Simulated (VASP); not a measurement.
OSZICAR of a VASP run on Nb (bcc):

OSZICAR:
```
       N       E                     dE             d eps       ncg     rms          rms(c)
DAV:   1     0.115490301665E+03    0.11549E+03   -0.75643E+03  2932   0.130E+03
DAV:   2    -0.605659984058E+01   -0.12155E+03   -0.11829E+03  3090   0.447E+02
DAV:   3    -0.108410404893E+02   -0.47844E+01   -0.45420E+01  4202   0.766E+01
DAV:   4    -0.111060880562E+02   -0.26505E+00   -0.26307E+00  4154   0.164E+01
DAV:   5    -0.111189573615E+02   -0.12869E-01   -0.12863E-01  4318   0.253E+00    0.944E+00
DAV:   6    -0.108038883392E+02    0.31507E+00   -0.62173E-01  4488   0.109E+01    0.360E+00
DAV:   7    -0.107694902191E+02    0.34398E-01   -0.21608E-01  4512   0.638E+00    0.972E-01
DAV:   8    -0.107760315966E+02   -0.65414E-02   -0.15466E-02  3384   0.192E+00    0.398E-02
DAV:   9    -0.107761030248E+02   -0.71428E-04   -0.12711E-03  4742   0.332E-01    0.561E-02
DAV:  10    -0.107761223202E+02   -0.19295E-04   -0.26571E-05  3600   0.733E-02    0.285E-02
DAV:  11    -0.107761144409E+02    0.78793E-05   -0.11215E-05  3248   0.704E-02    0.392E-03
DAV:  12    -0.107761145098E+02   -0.68856E-07   -0.25344E-07  1778   0.636E-03
   1 F= -.78949831E+01 E0= -.78950749E+01  d E =-.789498E+01
```

Question: Which electronic solver shows in the log?

Answer: It is blocked Davidson (ALGO = Normal, or the opening steps of other solvers). The INCAR had ALGO = Normal.

Question: Can the final energy be trusted as converged?

Answer: The run converged. It stopped with EDIFF = 1E-6, NELM = 100, NSW = 40 and EDIFFG = -0.02 after 1 ionic step (PBEsol GGA, plane waves, VASP's PBE PAW potentials (set 64)).

The crystal is elemental Nb in the bcc structure. This run relaxes it under an external pressure of 30 GPa (PSTRESS = 300), so F in the last line is an enthalpy: it includes the PV term, which the energies of the DAV lines don't.
